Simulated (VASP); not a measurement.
VASP inputs for LuSb (strained zincblende)

INCAR

```
LREAL = .FALSE.
ENCUT = 520
ALGO = Normal
PREC = Accurate
NBANDS = 14
METAGGA = R2SCAN
LWAVE = .FALSE.
SIGMA = 0.01
ISIF = 2
ISMEAR = 0
NSW = 0
LASPH = .TRUE.
NELM = 120
LCHARG = .FALSE.
EDIFF = 1E-7
IBRION = -1
```

KPOINTS

```
KPOINTS created by Atomic Simulation Environment
0
Gamma
6 6 6
0 0 0
```

KPOINTS_OPT

```
special points
6
Reciprocal
0.0000000000 0.0000000000 0.0000000000 1
-0.5000000000 -0.5000000000 0.0000000000 1
-0.3750000000 -0.3750000000 0.2500000000 1
-0.3750000000 0.0000000000 0.3750000000 1
0.0000000000 0.0000000000 0.5000000000 1
-0.5000000000 -0.2500000000 0.2500000000 1
```

POSCAR

```
Lu Sb
 1.0000000000000000
     0.0000000000000000    3.2067618763999999    3.4020389097999999
     3.2067618763999999    0.0000000000000000    3.4020389097999999
     3.2067618763999999    3.2067618763999999    0.0000000000000000
 Lu  Sb
   1   1
Cartesian
  0.0000000000000000  0.0000000000000000  0.0000000000000000
  1.6033809381999999  1.6033809381999999  1.7010194549000004
```

VASP ran with the recommended PBE PAW datasets (14 valence electrons in the cell).

What does this run give?

gap between bands v and c 1.43 eV; least direct gap 1.43 eV; pressure 6.1 GPa.

Band v is the last that the valence electrons fill when counted band by band, and c is the next. Levels in eV from the top of v:

| point | v−1 | v | c | c+1 |
| --- | --- | --- | --- | --- |
| Γ | -0.66 | -0.66 | 3.26 | 3.74 |
| X | 0.00 | 0.00 | 1.43 | 2.94 |
| K | -1.20 | -0.33 | 1.85 | 3.48 |
| L | -0.59 | -0.30 | 3.25 | 3.84 |
| W | -1.56 | -0.35 | 1.87 | 3.42 |

Run time: the r2SCAN single point behind this (2 atoms in its input) took 2.1 min (wall time) on one MPI rank of Intel Xeon Platinum 8488C. Launch command: `mpirun -np 1 vasp_std`. The host was shared with other jobs.
